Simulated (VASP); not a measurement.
OSZICAR of a VASP run on Te (trig):

OSZICAR:
```
...
DAV:   2    -0.100382942175E+02    0.38944E-04   -0.13646E-03   694   0.244E-01    0.689E-02
DAV:   3    -0.100382194045E+02    0.74813E-04   -0.10666E-04   699   0.593E-02    0.256E-02
DAV:   4    -0.100382120986E+02    0.73059E-05   -0.12386E-05   724   0.194E-02    0.448E-02
DAV:   5    -0.100382120474E+02    0.51142E-07   -0.29435E-07   347   0.434E-03
  25 F= -.51534126E+01 E0= -.51520156E+01  d E =-.251997E-03
       N       E                     dE             d eps       ncg     rms          rms(c)
DAV:   1    -0.100191733206E+02    0.19039E-01   -0.12825E-01   664   0.211E+00    0.274E-01
DAV:   2    -0.100189458086E+02    0.22751E-03   -0.54450E-03   694   0.487E-01    0.183E-01
DAV:   3    -0.100186002826E+02    0.34553E-03   -0.58503E-04   684   0.136E-01    0.588E-02
DAV:   4    -0.100185893104E+02    0.10972E-04   -0.26462E-05   727   0.318E-02    0.880E-02
DAV:   5    -0.100185893791E+02   -0.68645E-07   -0.43164E-07   372   0.580E-03
  26 F= -.51539203E+01 E0= -.51523294E+01  d E =-.759654E-03
       N       E                     dE             d eps       ncg     rms          rms(c)
DAV:   1    -0.998245397887E+01    0.36135E-01   -0.50998E-01   664   0.422E+00    0.412E-01
DAV:   2    -0.998176454814E+01    0.68943E-03   -0.21589E-02   704   0.970E-01    0.271E-01
DAV:   3    -0.998056103929E+01    0.12035E-02   -0.15995E-03   669   0.232E-01    0.920E-02
DAV:   4    -0.998041406961E+01    0.14697E-03   -0.24811E-04   709   0.858E-02    0.173E-01
DAV:   5    -0.998041310900E+01    0.96060E-06   -0.77499E-06   702   0.202E-02
  27 F= -.51560404E+01 E0= -.51548292E+01  d E =-.287976E-02
       N       E                     dE             d eps       ncg     rms          rms(c)
DAV:   1    -0.989845715220E+01    0.81957E-01   -0.20172E+00   664   0.845E+00    0.794E-01
DAV:   2    -0.989556416069E+01    0.28930E-02   -0.85976E-02   694   0.193E+00    0.527E-01
DAV:   3    -0.989092583829E+01    0.46383E-02   -0.58726E-03   699   0.448E-01    0.177E-01
DAV:   4    -0.989026264280E+01    0.66320E-03   -0.10773E-03   684   0.178E-01    0.338E-01
DAV:   5    -0.989024609080E+01    0.16552E-04   -0.38206E-05   784   0.442E-02    0.113E-01
DAV:   6    -0.989022082180E+01    0.25269E-04   -0.57540E-05   669   0.398E-02    0.153E-02
DAV:   7    -0.989022107325E+01   -0.25144E-06   -0.18342E-06   520   0.986E-03
  28 F= -.51465725E+01 E0= -.51449597E+01  d E =0.658808E-02
       N       E                     dE             d eps       ncg     rms          rms(c)
DAV:   1    -0.997457178497E+01   -0.84351E-01   -0.13898E+00   654   0.700E+00    0.647E-01
DAV:   2    -0.997238863196E+01    0.21832E-02   -0.61484E-02   704   0.162E+00    0.499E-01
DAV:   3    -0.996932775605E+01    0.30609E-02   -0.31698E-03   689   0.343E-01    0.146E-01
DAV:   4    -0.996837807025E+01    0.94969E-03   -0.16177E-03   674   0.211E-01    0.283E-01
DAV:   5    -0.996836449985E+01    0.13570E-04   -0.68421E-05   754   0.553E-02    0.856E-02
DAV:   6    -0.996836144089E+01    0.30590E-05   -0.10068E-05   707   0.181E-02    0.181E-02
DAV:   7    -0.996836135816E+01    0.82729E-07   -0.37283E-07   332   0.475E-03
  29 F= -.51562672E+01 E0= -.51550369E+01  d E =-.310655E-02
       N       E                     dE             d eps       ncg     rms          rms(c)
DAV:   1    -0.996166137296E+01    0.67001E-02   -0.24523E-02   649   0.931E-01    0.899E-02
DAV:   2    -0.996165181753E+01    0.95554E-05   -0.10387E-03   714   0.213E-01    0.593E-02
DAV:   3    -0.996160634512E+01    0.45472E-04   -0.63203E-05   684   0.471E-02    0.159E-02
DAV:   4    -0.996160117241E+01    0.51727E-05   -0.89717E-06   719   0.166E-02    0.304E-02
DAV:   5    -0.996160104354E+01    0.12887E-06   -0.25402E-07   347   0.390E-03
  30 F= -.51566683E+01 E0= -.51553867E+01  d E =-.401106E-03
       N       E                     dE             d eps       ncg     rms          rms(c)
DAV:   1    -0.995434753888E+01    0.72536E-02   -0.26041E-02   654   0.961E-01    0.908E-02
DAV:   2    -0.995433655245E+01    0.10986E-04   -0.11031E-03   709   0.219E-01    0.599E-02
DAV:   3    -0.995428847406E+01    0.48078E-04   -0.65940E-05   689   0.482E-02    0.167E-02
DAV:   4    -0.995428266958E+01    0.58045E-05   -0.10048E-05   719   0.175E-02    0.315E-02
DAV:   5    -0.995428247852E+01    0.19105E-06   -0.29191E-07   332   0.420E-03
  31 F= -.51567688E+01 E0= -.51554314E+01  d E =-.501577E-03
       N       E                     dE             d eps       ncg     rms          rms(c)
DAV:   1    -0.995680745052E+01   -0.25248E-02   -0.20413E-04   644   0.796E-02    0.282E-02
DAV:   2    -0.995680475274E+01    0.26978E-05   -0.76647E-06   674   0.179E-02    0.789E-03
DAV:   3    -0.995680338800E+01    0.13647E-05   -0.67941E-07   317   0.512E-03    0.372E-03
DAV:   4    -0.995680250853E+01    0.87947E-06   -0.98739E-07   312   0.537E-03
  32 F= -.51573842E+01 E0= -.51560504E+01  d E =-.615449E-03
       N       E                     dE             d eps       ncg     rms          rms(c)
DAV:   1    -0.996432410046E+01   -0.75207E-02   -0.17107E-03   644   0.232E-01    0.873E-02
DAV:   2    -0.996430047540E+01    0.23625E-04   -0.62788E-05   684   0.510E-02    0.227E-02
DAV:   3    -0.996428970131E+01    0.10774E-04   -0.68141E-06   679   0.152E-02    0.112E-02
DAV:   4    -0.996428433070E+01    0.53706E-05   -0.69096E-06   634   0.134E-02    0.188E-02
DAV:   5    -0.996428427288E+01    0.57820E-07   -0.27574E-07   312   0.365E-03
  33 F= -.51591502E+01 E0= -.51578233E+01  d E =-.238141E-02
       N       E                     dE             d eps       ncg     rms          rms(c)
DAV:   1    -0.997904104301E+01   -0.14757E-01   -0.68090E-03   639   0.463E-01    0.168E-01
DAV:   2    -0.997895071956E+01    0.90323E-04   -0.24912E-04   669   0.102E-01    0.463E-02
DAV:   3    -0.997891063434E+01    0.40085E-04   -0.26231E-05   714   0.300E-02    0.217E-02
DAV:   4    -0.997889110404E+01    0.19530E-04   -0.27505E-05   644   0.267E-02    0.366E-02
DAV:   5    -0.997889081242E+01    0.29163E-06   -0.10957E-06   349   0.719E-03
  34 F= -.51623158E+01 E0= -.51609978E+01  d E =-.554707E-02
       N       E                     dE             d eps       ncg     rms          rms(c)
DAV:   1    -0.100072980936E+02   -0.28407E-01   -0.27175E-02   639   0.923E-01    0.330E-01
DAV:   2    -0.100069388860E+02    0.35921E-03   -0.99395E-04   684   0.203E-01    0.942E-02
DAV:   3    -0.100067830410E+02    0.15584E-03   -0.10322E-04   699   0.596E-02    0.423E-02
DAV:   4    -0.100067072345E+02    0.75807E-04   -0.11261E-04   644   0.539E-02    0.726E-02
DAV:   5    -0.100067060683E+02    0.11662E-05   -0.54241E-06   649   0.145E-02    0.177E-02
DAV:   6    -0.100067061399E+02   -0.71543E-07   -0.20274E-07   312   0.321E-03
  35 F= -.51672123E+01 E0= -.51658724E+01  d E =-.104435E-01
       N       E                     dE             d eps       ncg     rms          rms(c)
DAV:   1    -0.100594320927E+02   -0.52726E-01   -0.10844E-01   639   0.184E+00    0.618E-01
DAV:   2    -0.100579926328E+02    0.14395E-02   -0.39702E-03   674   0.406E-01    0.202E-01
DAV:   3    -0.100573914163E+02    0.60122E-03   -0.39274E-04   709   0.117E-01    0.817E-02
DAV:   4    -0.100570774999E+02    0.31392E-03   -0.48353E-04   639   0.111E-01    0.142E-01
DAV:   5    -0.100570725798E+02    0.49201E-05   -0.22515E-05   735   0.295E-02    0.382E-02
DAV:   6    -0.100570726974E+02   -0.11763E-06   -0.76046E-07   327   0.593E-03
  36 F= -.51715924E+01 E0= -.51700087E+01  d E =-.148236E-01
       N       E                     dE             d eps       ncg     rms          rms(c)
DAV:   1    -0.100638806061E+02   -0.68080E-02   -0.22801E-03   634   0.267E-01    0.914E-02
DAV:   2    -0.100638497147E+02    0.30891E-04   -0.82001E-05   684   0.585E-02    0.277E-02
DAV:   3    -0.100638362516E+02    0.13463E-04   -0.84750E-06   689   0.170E-02    0.117E-02
DAV:   4    -0.100638290368E+02    0.72148E-05   -0.98017E-06   639   0.158E-02    0.206E-02
DAV:   5    -0.100638289549E+02    0.81903E-07   -0.37450E-07   317   0.426E-03
  37 F= -.51716666E+01 E0= -.51700374E+01  d E =-.148978E-01
       N       E                     dE             d eps       ncg     rms          rms(c)
DAV:   1    -0.100657314465E+02   -0.19024E-02   -0.18203E-04   634   0.756E-02    0.266E-02
DAV:   2    -0.100657287784E+02    0.26681E-05   -0.64042E-06   699   0.163E-02    0.762E-03
DAV:   3    -0.100657275057E+02    0.12727E-05   -0.65406E-07   337   0.484E-03    0.348E-03
DAV:   4    -0.100657266989E+02    0.80677E-06   -0.97659E-07   327   0.528E-03
  38 F= -.51716627E+01 E0= -.51700207E+01  d E =-.148940E-01
       N       E                     dE             d eps       ncg     rms          rms(c)
DAV:   1    -0.100652069104E+02    0.52060E-03   -0.57703E-05   624   0.404E-02    0.539E-03
DAV:   2    -0.100652064516E+02    0.45887E-06   -0.12152E-06   465   0.785E-03
  39 F= -.51716817E+01 E0= -.51700270E+01  d E =-.189117E-04
       N       E                     dE             d eps       ncg     rms          rms(c)
DAV:   1    -0.100636459852E+02    0.15609E-02   -0.50165E-04   624   0.119E-01    0.140E-02
DAV:   2    -0.100636408247E+02    0.51605E-05   -0.11532E-05   639   0.230E-02    0.101E-02
DAV:   3    -0.100636383606E+02    0.24641E-05   -0.35844E-06   646   0.103E-02    0.524E-03
DAV:   4    -0.100636382091E+02    0.15150E-06   -0.43405E-07   317   0.381E-03
  40 F= -.51717314E+01 E0= -.51700391E+01  d E =-.686944E-04
```

**Question.** Which electronic solver shows in the log?

**Answer.** It is blocked Davidson (ALGO = Normal, or the opening steps of other solvers). The INCAR had ALGO = Normal.

**Question.** Can the final energy be trusted as converged?

**Answer.** The run did not converge; its last values are not results. It stopped with EDIFF = 1E-6, NELM = 100, NSW = 40 and EDIFFG = -0.02 after 40 ionic steps (PBEsol GGA, plane waves, VASP's PBE PAW potentials (set 64)). The run did not end as a converged relaxation. Energy and stress use the plane-wave basis of the starting cell.

The compound is Te in the trig structure. This run relaxes it under an external pressure of 10 GPa. Symmetry was kept, so distortions that lower it aren't found. The k-mesh is coarse (spacing up to 0.32 per Å, 2π included), so the numbers may not be converged in it.
